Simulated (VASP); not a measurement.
```
CELL_PARAMETERS angstrom
      2.08064    -3.60377     0.00000
      2.08064     3.60377     0.00000
      0.00000     0.00000     6.75995
ATOMIC_POSITIONS crystal
  Cd 0.66667 0.33333 0.50002
  Cd 0.33333 0.66667 0.00002
  S  0.66667 0.33333 0.87698
  S  0.33333 0.66667 0.37698
```

Computed with r2SCAN meta-GGA, VASP's PBE PAW potentials (set 64) (plane waves; VASP). Settings: 480 eV cut-off, 12×12×6 Γ-centred mesh, Gaussian smearing of 0.050 eV, potentials Cd S.

Each row applies one change to this cell, which was relaxed at other settings and keeps the small stress of the first row; at a fixed cut-off the stress holds a Pulay part, so it need not integrate to ΔE exactly. Stress is in GPa, positive when the cell is compressed; gaps are those on the k-mesh, and 0.00 means metallic.

```json
[
 {"change": "none", "ΔE (meV/atom)": "0.0", "σxx": "0.40", "σyy": "0.40", "σzz": "0.43", "largest shear component, with its sign (GPa)": "0.00", "gap (eV)": "1.63"},
 {"change": "isotropic strain of +0.5 %", "ΔE (meV/atom)": "0.0", "σxx": "-0.50", "σyy": "-0.50", "σzz": "-0.47", "largest shear component, with its sign (GPa)": "0.00", "gap (eV)": "1.60"},
 {"change": "isotropic strain of -0.5 %", "ΔE (meV/atom)": "2.2", "σxx": "1.37", "σyy": "1.37", "σzz": "1.40", "largest shear component, with its sign (GPa)": "0.00", "gap (eV)": "1.67"},
 {"change": "isotropic strain of +1.0 %", "ΔE (meV/atom)": "2.1", "σxx": "-1.33", "σyy": "-1.33", "σzz": "-1.31", "largest shear component, with its sign (GPa)": "0.00", "gap (eV)": "1.56"},
 {"change": "isotropic strain of -1.0 %", "ΔE (meV/atom)": "6.8", "σxx": "2.41", "σyy": "2.41", "σzz": "2.45", "largest shear component, with its sign (GPa)": "0.00", "gap (eV)": "1.71"},
 {"change": "isotropic strain of +1.5 %", "ΔE (meV/atom)": "6.1", "σxx": "-2.11", "σyy": "-2.11", "σzz": "-2.09", "largest shear component, with its sign (GPa)": "0.00", "gap (eV)": "1.52"},
 {"change": "isotropic strain of -1.5 %", "ΔE (meV/atom)": "13.8", "σxx": "3.53", "σyy": "3.53", "σzz": "3.56", "largest shear component, with its sign (GPa)": "0.00", "gap (eV)": "1.75"},
 {"change": "isotropic strain of +2.0 %", "ΔE (meV/atom)": "12.1", "σxx": "-2.83", "σyy": "-2.83", "σzz": "-2.80", "largest shear component, with its sign (GPa)": "0.00", "gap (eV)": "1.48"},
 {"change": "isotropic strain of -2.0 %", "ΔE (meV/atom)": "23.4", "σxx": "4.73", "σyy": "4.73", "σzz": "4.76", "largest shear component, with its sign (GPa)": "0.00", "gap (eV)": "1.78"},
 {"change": "isotropic strain of +2.5 %", "ΔE (meV/atom)": "19.8", "σxx": "-3.51", "σyy": "-3.51", "σzz": "-3.48", "largest shear component, with its sign (GPa)": "0.00", "gap (eV)": "1.44"},
 {"change": "isotropic strain of -2.5 % with the ions relaxed", "ΔE (meV/atom)": "35.7", "σxx": "6.00", "σyy": "6.00", "σzz": "6.07", "largest shear component, with its sign (GPa)": "0.00", "gap (eV)": "1.82"},
 {"change": "isotropic strain of +3.0 %", "ΔE (meV/atom)": "29.3", "σxx": "-4.14", "σyy": "-4.14", "σzz": "-4.11", "largest shear component, with its sign (GPa)": "0.00", "gap (eV)": "1.41"},
 {"change": "isotropic strain of -3.0 % with the ions relaxed", "ΔE (meV/atom)": "50.9", "σxx": "7.37", "σyy": "7.37", "σzz": "7.45", "largest shear component, with its sign (GPa)": "0.00", "gap (eV)": "1.86"}
]
```

Failed runs are left out, and for metals the shear rows, which the mesh's noise covers.

The compound is CdS in the wurtzite structure.
